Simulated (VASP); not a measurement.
# Pb(110), as cut: electronic structure

Wanted: what it costs to take an electron out of Pb(110), held as cut.

Program: VASP 6.6.1. Level of theory: r2SCAN; plane waves and PAW (Pb). Results are calculated unless marked as measured.

### 1. The structure

The cell holds 7 atoms: 7 Pb. Its edges and angles: a = 4.950 Å, b = 3.500 Å, c = 28.501 Å, α = 90.0°, β = 90.0°, γ = 90.0°. Vacuum lies along c.

### 2. Vacuum level and density of states

A static run writes the electrostatic potential without exchange and correlation (LVHAR), which is flat in the vacuum and gives the level to count from. The dipole correction cancels the field that unlike faces would set up across the vacuum.

File INCAR:

```
SYSTEM = Pb
PREC = Normal
ENCUT = 300
EDIFF = 1E-06
NELM = 120
ISMEAR = -1
SIGMA = 0.1
LREAL = .FALSE.
ALGO = Normal
METAGGA = R2SCAN
LASPH = .TRUE.
NBANDS = 32
LORBIT = 11
LWAVE = .FALSE.
LCHARG = .TRUE.
IDIPOL = 3
LDIPOL = .TRUE.
DIPOL = 0.5 0.5 0.5
LVHAR = .TRUE.
LVACPOTAV = .TRUE.
LELF = .TRUE.
NEDOS = 1500
```

File POSCAR:

```
Pb
1.0
    4.9500000000      0.0000000000      0.0000000000
    0.0000000000      3.5001785669      0.0000000000
    0.0000000000      0.0000000000     28.5005357006
Pb
7
Direct
    0.0000000000      0.0000000000      0.3157835381
    0.5000000000      0.5000000000      0.3771890254
    0.0000000000      0.0000000000      0.4385945127
    0.5000000000      0.5000000000      0.5000000000
    0.0000000000      0.0000000000      0.5614054873
    0.5000000000      0.5000000000      0.6228109746
    0.0000000000      0.0000000000      0.6842164619
```

File KPOINTS:

```
Automatic mesh
0
Gamma
8 12 1
0 0 0
```

File KPOINTS_OPT:

```
Line mode
14
Line-mode
Reciprocal
  0.00000000   0.00000000   0.00000000 GAMMA
 -0.50000000   0.00000000   0.00000000 X

 -0.50000000   0.00000000   0.00000000 X
 -0.50000000  -0.50000000   0.00000000 S

 -0.50000000  -0.50000000   0.00000000 S
  0.00000000  -0.50000000   0.00000000 Y

  0.00000000  -0.50000000   0.00000000 Y
  0.00000000   0.00000000   0.00000000 GAMMA

  0.00000000   0.00000000   0.00000000 GAMMA
 -0.50000000  -0.50000000   0.00000000 S
```

Potentials, in the order of the species: Pb (PBE family, release 64).

Launch:

```console
$ mpirun -np 2 vasp_std
```

The program printed:

```text
[banner, memory and clock lines left out]
running    2 mpi-ranks, on    1 nodes
 distrk:  each k-point on    2 cores,    1 groups
 distr:  one band on    1 cores,    2 groups

 POSCAR found type information on POSCAR Pb
 POSCAR found :  1 types and       7 ions
|                                                                             |
|               ----> ADVICE to this user running VASP <----                  |
|                                                                             |
|     You enforced a specific xc type in the INCAR file but a different       |
|     [... a line on the potential file left out ...]
|     I HOPE YOU KNOW WHAT YOU ARE DOING!                                     |
|                                                                             |

 LDA part: xc-table for (None), standard interpolation
 POSCAR, INCAR and KPOINTS ok, starting setup
 FFT: planning ... GRIDC
 FFT: planning ... GRID_SOFT
 FFT: planning ... GRID
 WAVECAR not read
 entering main loop
       N       E                     dE             d eps       ncg     rms          rms(c)
DAV:   1    -0.254327815386E+03   -0.25433E+03   -0.57414E+03  2240   0.400E+02
DAV:   2    -0.379156862655E+03   -0.12483E+03   -0.11728E+03  3144   0.875E+01
DAV:   3    -0.393511823034E+03   -0.14355E+02   -0.14111E+02  2824   0.338E+01
DAV:   4    -0.394167530847E+03   -0.65571E+00   -0.65537E+00  2952   0.741E+00
DAV:   5    -0.394177350864E+03   -0.98200E-02   -0.98197E-02  2912   0.108E+00    0.117E+01
DAV:   6    -0.393259608732E+03    0.91774E+00   -0.42200E-01  2656   0.262E+00    0.761E+00
DAV:   7    -0.393379264152E+03   -0.11966E+00   -0.55097E-01  2592   0.267E+00    0.111E+00
DAV:   8    -0.393274950242E+03    0.10431E+00   -0.37004E-01  2816   0.193E+00    0.378E-01
DAV:   9    -0.393282562646E+03   -0.76124E-02   -0.32820E-02  2328   0.647E-01    0.502E-01
DAV:  10    -0.393283602376E+03   -0.10397E-02   -0.29841E-03  2576   0.184E-01    0.620E-01
DAV:  11    -0.393283325825E+03    0.27655E-03   -0.28408E-04  2360   0.594E-02    0.670E-01
DAV:  12    -0.393284458090E+03   -0.11323E-02   -0.81301E-03  2656   0.280E-01    0.405E-01
DAV:  13    -0.393284410966E+03    0.47124E-04   -0.72081E-04  2520   0.812E-02    0.268E-01
DAV:  14    -0.393284383374E+03    0.27592E-04   -0.20389E-05  2672   0.166E-02    0.282E-01
DAV:  15    -0.393284820085E+03   -0.43671E-03   -0.95319E-05  2336   0.390E-02    0.160E-01
DAV:  16    -0.393286616861E+03   -0.17968E-02   -0.18284E-03  2528   0.153E-01    0.336E-01
DAV:  17    -0.393286617172E+03   -0.31165E-06   -0.40967E-04  2664   0.604E-02    0.152E-01
DAV:  18    -0.393286775544E+03   -0.15837E-03   -0.56652E-05  2448   0.224E-02    0.844E-02
DAV:  19    -0.393287142159E+03   -0.36661E-03   -0.10764E-04  2456   0.275E-02    0.716E-02
DAV:  20    -0.393287314614E+03   -0.17246E-03   -0.22616E-05  2456   0.131E-02    0.810E-02
DAV:  21    -0.393287407763E+03   -0.93149E-04   -0.12881E-05  2408   0.126E-02    0.324E-02
DAV:  22    -0.393287455024E+03   -0.47261E-04   -0.87620E-06  2408   0.107E-02    0.243E-02
DAV:  23    -0.393287467898E+03   -0.12874E-04   -0.21283E-06  2280   0.577E-03    0.243E-02
DAV:  24    -0.393287484211E+03   -0.16313E-04   -0.27487E-06  2016   0.670E-03    0.287E-02
DAV:  25    -0.393287491872E+03   -0.76614E-05   -0.14957E-06  2080   0.510E-03    0.213E-02
DAV:  26    -0.393287495957E+03   -0.40850E-05   -0.91599E-07  1968   0.446E-03    0.594E-03
DAV:  27    -0.393287501032E+03   -0.50748E-05   -0.45358E-07  2136   0.306E-03    0.236E-03
DAV:  28    -0.393287506756E+03   -0.57236E-05   -0.47936E-07  2368   0.280E-03    0.550E-04
DAV:  29    -0.393287508511E+03   -0.17556E-05   -0.27330E-07  2184   0.216E-03    0.115E-03
DAV:  30    -0.393287511435E+03   -0.29242E-05   -0.17426E-07  2064   0.198E-03    0.128E-03
DAV:  31    -0.393287512807E+03   -0.13716E-05   -0.21267E-07  2112   0.201E-03    0.364E-04
DAV:  32    -0.393287512945E+03   -0.13806E-06   -0.17774E-08  1776   0.679E-04
|                                                                             |
|           W    W    AA    RRRRR   N    N  II  N    N   GGGG   !!!           |
|           W    W   A  A   R    R  NN   N  II  NN   N  G    G  !!!           |
|           W    W  A    A  R    R  N N  N  II  N N  N  G       !!!           |
|           W WW W  AAAAAA  RRRRR   N  N N  II  N  N N  G  GGG   !            |
|           WW  WW  A    A  R   R   N   NN  II  N   NN  G    G                |
|           W    W  A    A  R    R  N    N  II  N    N   GGGG   !!!           |
|                                                                             |
|     Did not find any points to average over, which means that no vacuum     |
|     field-free region was found. Please increase the size of  your cell     |
|     in the dimension of the dipole correction to obtain accurate            |
|     workfunction values.                                                    |
|                                                                             |

   1 F= -.39328751E+03 E0= -.39322193E+03  d E =-.131167E+00
 Start KPOINTS_OPT (optional k-point list driver)
k-point batch [1-35\70]
       N       E                     dE             ncg
DAV:   1    -0.625012703771E+03   -0.15482E+05     2240
DAV:   2    -0.478516814495E+04   -0.41602E+04     3120
DAV:   3    -0.527579733920E+04   -0.49063E+03     2792
DAV:   4    -0.529754136282E+04   -0.21744E+02     3128
DAV:   5    -0.529790539442E+04   -0.36403E+00     3000
DAV:   6    -0.529791896770E+04   -0.13573E-01     3144
DAV:   7    -0.529791939320E+04   -0.42551E-03     2984
DAV:   8    -0.529791941252E+04   -0.19318E-04     2848
DAV:   9    -0.529791941328E+04   -0.75297E-06     2008
k-point batch [36-70\70]
       N       E                     dE             ncg
DAV:   1    -0.145688004153E+02   -0.14300E+05     2240
DAV:   2    -0.452168757579E+04   -0.45071E+04     3184
DAV:   3    -0.504011654747E+04   -0.51843E+03     2680
DAV:   4    -0.506042444549E+04   -0.20308E+02     2944
DAV:   5    -0.506072655788E+04   -0.30211E+00     2952
DAV:   6    -0.506073712333E+04   -0.10565E-01     2960
DAV:   7    -0.506073746549E+04   -0.34216E-03     3008
DAV:   8    -0.506073748013E+04   -0.14640E-04     2536
DAV:   9    -0.506073748069E+04   -0.56047E-06     1904
```

The job ended after 10 min (2 MPI ranks of AMD EPYC 7R43, shared host; peak memory 0.49 GiB; 20 min of CPU time).

The logs omit lines about the potential files and the build; timing stands in the text.

OUTCAR, selected parts (step 2):

```text
ion  position               nearest neighbor table
   1  0.000  0.000  0.316-   3 3.50   2 3.50   2 3.50   2 3.50   2 3.50
   2  0.500  0.500  0.377-   4 3.50   3 3.50   1 3.50   1 3.50   3 3.50   1 3.50   3 3.50   1 3.50
                             3 3.50
   3  0.000  0.000  0.439-   1 3.50   5 3.50   4 3.50   2 3.50   2 3.50   4 3.50   2 3.50   4 3.50
                             2 3.50   4 3.50
   4  0.500  0.500  0.500-   2 3.50   6 3.50   5 3.50   3 3.50   3 3.50   5 3.50   3 3.50   5 3.50
                             3 3.50   5 3.50
   5  0.000  0.000  0.561-   3 3.50   7 3.50   6 3.50   4 3.50   4 3.50   6 3.50   4 3.50   6 3.50
                             4 3.50   6 3.50
   6  0.500  0.500  0.623-   4 3.50   5 3.50   7 3.50   5 3.50   7 3.50   5 3.50   7 3.50   5 3.50
                             7 3.50
   7  0.000  0.000  0.684-   5 3.50   6 3.50   6 3.50   6 3.50   6 3.50

  LATTYP: Found a simple orthorhombic cell.
 ALAT       =     3.5001785669
 B/A-ratio  =     1.4142135624
 C/A-ratio  =     8.1425947722

 Subroutine GETGRP returns: Found  8 space group operations
 (whereof  8 operations were pure point group operations)

The static configuration has the point symmetry D_2h.

 Found     35 irreducible k-points:

   k-points           NKPTS =     35   k-points in BZ     NKDIM =     35   number of bands    NBANDS=     32

   dimension x,y,z NGX =    24 NGY =   16 NGZ =  126
   dimension x,y,z NGXF=    48 NGYF=   32 NGZF=  252

   ENCUT  =  300.0 eV  22.05 Ry    4.70 a.u.   6.99  4.94 40.25*2*pi/ulx,y,z

   NELECT =      28.0000    total number of electrons

 k-points in reciprocal lattice and weights: Automatic mesh
   0.00000000  0.00000000  0.00000000       0.010
   0.12500000  0.00000000  0.00000000       0.021
   0.25000000  0.00000000  0.00000000       0.021
   0.37500000  0.00000000  0.00000000       0.021
   0.50000000  0.00000000  0.00000000       0.010
   0.00000000  0.08333333  0.00000000       0.021
   0.12500000  0.08333333  0.00000000       0.042
   0.25000000  0.08333333  0.00000000       0.042
   0.37500000  0.08333333  0.00000000       0.042
[...]
0.37500000  0.50000000  0.00000000       0.021
   0.50000000  0.50000000  0.00000000       0.010

 dipolmoment           0.000000      0.000000     -0.000000 electrons x Angstroem

 average (electrostatic) potential at core
       1 -52.0068       2 -51.8187       3 -51.9400       4 -51.9736       5 -51.9400
       6 -51.8187       7 -52.0068

 E-fermi :  -0.0238

 k-point     1 :       0.0000    0.0000    0.0000
  band No.  band energies     occupation
    ...
      9      -2.3871      2.00000
     10      -1.5992      2.00000
     11      -1.3822      2.00000
     12      -1.1400      1.99997
     13      -0.4216      1.96321
     14       0.1263      0.36459
     15       0.5087      0.00969
     16       1.1241      0.00002
     17       2.1567      0.00000
     18       2.3505      0.00000
    ...

 k-point     2 :       0.1250    0.0000    0.0000
  band No.  band energies     occupation
    ...
      9      -2.6629      2.00000
     10      -2.4838      2.00000
     11      -1.4927      2.00000
     12      -0.4997      1.98299
     13      -0.3413      1.91976
     14       0.2115      0.17367
     15       1.2051      0.00001
     16       1.2554      0.00001
     17       1.7558      0.00000
     18       2.4793      0.00000
    ...

 k-point     3 :       0.2500    0.0000    0.0000
  band No.  band energies     occupation
    ...
      8      -3.3110      2.00000
      9      -3.0729      2.00000
     10      -2.1092      2.00000
     11      -1.6661      2.00000
     12      -0.8540      1.99950
     13       0.3602      0.04207
     14       0.8398      0.00035
     15       1.6602      0.00000
     16       2.0951      0.00000
     17       2.1195      0.00000
    ...

  Total       -1.5931021     -1.3827065     -1.1585332      0.0000000      0.0000000      0.0000000
  in kB       -5.1689909     -4.4863399     -3.7589853      0.0000000      0.0000000      0.0000000
  external PRESSURE =      -4.4714387 kB  Pullay stress =       0.0000000 kB

  energy-cutoff  :      300.00
  volume of cell :      493.80
      direct lattice vectors                 reciprocal lattice vectors
     4.950000000  0.000000000  0.000000000     0.202020202  0.000000000  0.000000000
     0.000000000  3.500178567  0.000000000     0.000000000  0.285699710  0.000000000
     0.000000000  0.000000000 28.500535701     0.000000000  0.000000000  0.035087060

 POSITION                                       TOTAL-FORCE (eV/Angst)
 -----------------------------------------------------------------------------------
      0.00000      0.00000      9.00000         0.000000     -0.000000      0.405300
      2.47500      1.75009     10.75009         0.000000      0.000000     -0.327771
      0.00000      0.00000     12.50018         0.000000      0.000000     -0.230604
      2.47500      1.75009     14.25027         0.000000     -0.000000      0.000000
      0.00000      0.00000     16.00036        -0.000000     -0.000000      0.230604
      2.47500      1.75009     17.75045        -0.000000     -0.000000      0.327771
      0.00000      0.00000     19.50054         0.000000     -0.000000     -0.405300
 -----------------------------------------------------------------------------------
    total drift:                               -0.000000     -0.000000     -0.000000

  FREE ENERGIE OF THE ION-ELECTRON SYSTEM (eV)
  ---------------------------------------------------
  free  energy   TOTEN  =      -393.2875129450 eV

  energy  without entropy=     -393.1563456485  energy(sigma->0) =     -393.22192930

 vacuum level on the upper side and lower side of the slab         3.730         3.730

 total charge
# of ion       s       p       d       tot
------------------------------------------
    1        1.686   1.218   0.041   2.945
    2        1.694   1.326   0.066   3.086
    3        1.704   1.320   0.073   3.097
    4        1.709   1.310   0.076   3.094
    5        1.704   1.320   0.073   3.097
    6        1.694   1.326   0.066   3.086
    7        1.686   1.218   0.041   2.945
--------------------------------------------------
tot         11.876   9.040   0.435  21.351

[... 3 further parts left out ...]
```

The PAW data sets were made with PBE, which is usual practice but a small mismatch for other functionals. The data set Pb keeps the semicore shell frozen, which is cheaper and a little less accurate.

This step gave:

| Property | Result |
| --- | --- |
| electronic cycles | 32 |
| electrons | 28 |
| free energy (TOTEN) | -393.2875 eV |
| energy at zero smearing | -393.2219 eV |
| Fermi energy | -0.0238 eV |
| labelled metallic, from the levels on this mesh | yes |
| DOS at the Fermi level | 3.935 states/eV/cell |
| dipole moment | 0, 0, 0 e·Å |
| vacuum levels | 3.73, 3.73 eV |
| work functions of the upper and lower face | 3.754, 3.754 eV |

Electronic bands along the path, in eV, zero at the Fermi level; # counts the bands kept:

```tsv
point	#11	#12	#13	#14	#15	#16	#17	#18
Γ	-1.36	-1.12	-0.40	0.15	0.53	1.15	2.18	2.37
0.46 of the way	-1.75	-0.78	0.33	0.79	1.55	1.91	2.14	2.81
X	-1.98	-0.25	0.13	1.57	2.49	3.27	3.97	4.20
0.54 of the way	-1.54	-1.44	-1.31	-0.96	-0.14	0.41	0.69	1.07
S	-3.34	-2.36	-2.30	-1.51	-0.90	-0.75	0.49	0.61
0.46 of the way	-2.62	-2.55	-2.44	-2.14	-0.18	0.44	0.60	0.85
Y	-1.61	-1.26	-1.13	-1.08	0.62	0.64	1.19	1.25
0.46 of the way	-1.41	-1.25	-0.77	-0.11	0.16	0.41	0.99	1.33
Γ	-1.36	-1.12	-0.40	0.15	0.53	1.15	2.18	2.37
0.46 of the way	-1.57	-0.73	-0.61	0.00	0.54	1.11	1.41	1.44
S	-3.34	-2.36	-2.30	-1.51	-0.90	-0.75	0.49	0.61
```

The density of states has structure finer than the step of the table below, so its rows give means over 1 eV, whole bins alone (the curve runs from -12.0 to 7.91 eV). Peaks (eV: height): total -2.0: 5.47, 2.4: 5.93, 4.5: 7.17, 5.7: 6.82; Pb s -7.3: 3.95; Pb p -2.0: 3.28, -0.7: 2.54, 2.5: 3.44, 4.5: 3.09; Pb d 1.8: 0.373, 3.0: 0.410, 4.5: 0.421, 6.5: 0.415.

Means over bins of 0.072 eV. The density of states by energy, zero at the Fermi level; means over each step; values in states/eV/cell:

```tsv
energy (eV)	total	Pb s	Pb p	Pb d
-11	1.25	0.938	0.0596	0.00118
-10	2.11	1.57	0.136	0.00722
-9	3.21	2.47	0.185	0.0220
-8	4.32	3.51	0.171	0.0343
-7	2.66	2.30	0.0457	0.0170
-6	0.00748	0.00665	0	0
-5	0.00172	0	0.00109	0
-4	0.612	0.0130	0.387	0.00532
-3	2.96	0.0986	1.85	0.0507
-2	5.04	0.287	3.04	0.110
-1	3.38	0.227	1.99	0.106
0	4.00	0.231	2.31	0.177
1	4.19	0.166	2.38	0.252
2	5.41	0.159	3.11	0.341
3	5.41	0.128	3.14	0.382
4	5.67	0.0961	2.79	0.367
5	5.95	0.0797	2.29	0.337
6	5.68	0.0610	1.66	0.373
7	1.52	0.0210	0.234	0.162
```

The planar average of the electrostatic potential oscillates, so the rows of the table below give means over windows of 1 Å about each position, cut where the curve ends. Its maxima inside the range that stand out by 2 % of the span (Å: eV): 10.0: -4.35, 11.5: -4.44, 13.3: -4.49, 15.2: -4.49, 17.0: -4.44, 18.5: -4.35. Its minima: 9.0: -5.26, 10.7: -5.47, 12.6: -5.62, 14.2: -5.67, 15.9: -5.62, 17.8: -5.47, 19.5: -5.26.

Zero at the Fermi level. The planar average of the electrostatic potential by height; means over each step:

height (Å), planar average of the electrostatic potential (eV) and a bar from the least value:
```
        0       3.75 ##############################
        1       3.75 ##############################
        2       3.75 ##############################
        3       3.75 ##############################
        4       3.75 ##############################
        5       3.75 ##############################
        6       3.73 ##############################
        7       3.47 #############################
        8       0.41 ###################
        9      -4.75 ##
       10      -4.53 ##
       11      -5.04 #
       12      -4.89 #
       13      -4.91 #
       14      -5.19 
       15      -4.69 ##
       16      -5.27 
       17      -4.61 ##
       18      -5.00 #
       19      -4.72 ##
       20      -2.91 ########
       21       2.74 ###########################
       22       3.67 ##############################
       23       3.75 ##############################
       24       3.75 ##############################
       25       3.75 ##############################
       26       3.75 ##############################
       27       3.75 ##############################
       28       3.75 ##############################
```

Density of states in the PAW spheres, an atom over height of the layer and energy from the Fermi level.

Ten even steps from '0' (0.000 states/eV) to '9' (0.617 states/eV), each cell a mean:
```
8465648
8555558
8555558
6654566
4444444
7765677
8988898
6888886
3577753
2455542
1233321
0011100
0000000
0000000
0000000
0000000
0000000
0000000
0110110
5766675
9988899
9977799
```
Columns: height of the layer (Å) from 9 to 19.5; rows upwards: energy from the Fermi level (eV) from -7.9 to 0.5.

Force by atom:

```tsv
atom	x (eV/Å)	y (eV/Å)	z (eV/Å)	size
Pb1	0.000	0.000	0.405	0.405
Pb2	0.000	0.000	-0.328	0.328
Pb3	0.000	0.000	-0.231	0.231
Pb4	0.000	0.000	0.000	0.000
Pb5	0.000	0.000	0.231	0.231
Pb6	0.000	0.000	0.328	0.328
Pb7	0.000	0.000	-0.405	0.405
```

Electrostatic potential energy in the ca plane at fractional y = 0.000, with atoms of Pb within 0.2 Å of it. With pseudopotentials it is smooth inside the atoms' cores, unlike the true potential.

Ten even steps from '0' (-33 eV) to '9' (4 eV), each cell a mean:
```
00003799620001489841000269973000037999999999
21125899742113699963112479985211258999999999
64468999975456899986545799998644689999999999
98899999998889999999888999999988999999999999
99999999999999999999999999999999999999999999
99999999999999999999999999999999999999999999
99999999999999999999999999999999999999999999
99999999999999999999999999999999999999999999
99999999999999999999999999999999999999999999
76679999987678999998767899999766799999999999
42246999853234799974323589996422479999999999
10014899630002589852000369984100148999999999
00002798520001489841000258972000037999999999
```
Columns run along c (16.0 Å, from fractional 0.30 to 0.86 of the cell; values clipped at the 3rd and 97th percentile), rows up along a (5.0 Å). Atoms in or near the plane, at fractional coordinates: Pb at (0.32, 0.00), Pb at (0.44, 0.00), Pb at (0.56, 0.00), Pb at (0.68, 0.00).

ELF in the ca plane at fractional y = 0.000, with atoms of Pb within 0.2 Å of it. It is the smooth field of the valence electrons, not physical close to the nuclei.

Values, 7 rows by 16 columns, each cell a mean:
```
0.94 0.79 0.44 0.84 0.92 0.55 0.59 0.93 0.83 0.44 0.81 0.94 0.84 0.32 0.03 0.00
0.78 0.54 0.30 0.52 0.67 0.33 0.34 0.68 0.50 0.30 0.56 0.78 0.60 0.15 0.01 0.00
0.26 0.27 0.24 0.17 0.18 0.23 0.23 0.18 0.17 0.25 0.27 0.25 0.14 0.03 0.00 0.00
0.10 0.22 0.24 0.14 0.11 0.24 0.23 0.10 0.14 0.25 0.21 0.10 0.03 0.01 0.00 0.00
0.40 0.32 0.25 0.23 0.28 0.23 0.23 0.29 0.22 0.25 0.33 0.40 0.25 0.05 0.00 0.00
0.87 0.64 0.34 0.65 0.80 0.40 0.42 0.81 0.63 0.34 0.66 0.87 0.71 0.21 0.02 0.00
0.95 0.82 0.47 0.87 0.94 0.59 0.62 0.94 0.86 0.46 0.83 0.95 0.86 0.34 0.03 0.00
```
Columns run along c (16.0 Å, from fractional 0.30 to 0.86 of the cell), rows up along a (5.0 Å). Atoms in or near the plane, at fractional coordinates: Pb at (0.32, 0.00), Pb at (0.44, 0.00), Pb at (0.56, 0.00), Pb at (0.68, 0.00).

(Part 1 of 2 ends here.)

[Lines on the potential files, build, host, timing and source positions are cut from VASP's logs without a mark.]

[Logs are printed without paths, hosts, clocks, repeated set-up lines and the standing remarks that a program may print on its own settings, such as how far it seeks lower states.]

[Hosts, paths, dates, database ids (printed as entryN), source tags and the programs' standing remarks are cut or masked in the printed files.]

[In band tables of VASP the shares of atoms and orbitals are scaled to a sum of 1 inside the atoms' spheres.]

[Runs that stopped without an error message from VASP are left out.]
